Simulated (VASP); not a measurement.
Computed with PBEsol GGA, VASP's PBE PAW potentials (set 64) (plane waves; VASP 6.6.1).

A VASP calculation is set up with these files.

### KPOINTS
```
Automatic mesh
0
Gamma
14 14 14
0 0 0
```

**POSCAR**
```
TaC
1
    0.0000000000     2.1833486381     2.1833486381
    2.1833486381     0.0000000000     2.1833486381
    2.1833486381     2.1833486381     0.0000000000
Ta C
1 1
Direct
  0.0000000000   0.0000000000   0.0000000000
  0.5000000000   0.5000000000   0.5000000000
```

### INCAR
```
IBRION = 2   # conjugate gradients
ENCUT = 620   # plane-wave cut-off (eV)
LCHARG = .FALSE.
ISIF = 3
EDIFFG = -0.02   # ionic stop
PSTRESS = 300   # kbar
GGA = PS   # PBEsol
LWAVE = .FALSE.
ISMEAR = 1
LMAXMIX = 6   # l cut-off of mixed one-centre charges
EDIFF = 1E-6   # SCF stop (eV)
ALGO = Normal   # blocked Davidson
LASPH = .TRUE.
LREAL = .FALSE.   # projection in real space or not
PREC = Accurate
SYSTEM = TaC
NELM = 100   # most electronic steps
NSW = 40   # most ionic steps
SIGMA = 0.1
```

POTCAR, in this order: Ta_pv C (PBE.64 set). Program: vasp_std.

Energy and stress use the plane-wave basis of the starting cell. Unless said otherwise, spin-orbit coupling is left out, though it shifts the bands of the heavy elements here.

Question: Predict the energy per atom (σ→0), volume per atom, band gap (on the k-mesh).

Answer: 
```
Item                                                        Result
------------------------  ----------------------------------------
energy per atom (σ→0)                              -11.690 eV/atom
band gap (on the k-mesh)  none (metal, semimetal or under 0.01 eV)
volume per atom                                      10.18 Å³/atom
```

### OSZICAR
```
...
DAV:   7    -0.233825404443E+02    0.51155E-07   -0.56860E-07  1478   0.885E-03
   3 F= -.19568871E+02 E0= -.19568876E+02  d E =-.147438E-01
       N       E                     dE             d eps       ncg     rms          rms(c)
DAV:   1    -0.233801663873E+02    0.23741E-02   -0.82310E-04  2306   0.428E-01    0.624E-02
DAV:   2    -0.233801483209E+02    0.18066E-04   -0.26268E-05  2360   0.703E-02    0.233E-02
DAV:   3    -0.233801438330E+02    0.44879E-05   -0.94916E-06  2435   0.375E-02    0.288E-03
DAV:   4    -0.233801438553E+02   -0.22309E-07   -0.48081E-07  1171   0.890E-03
   4 F= -.19568885E+02 E0= -.19568891E+02  d E =-.147580E-01
```

The compound is TaC in the rock salt structure. This run relaxes it under an external pressure of 30 GPa. Symmetry was kept, so distortions that lower it aren't found. The electron count is odd and the run is not spin-polarised, which forces a metal.
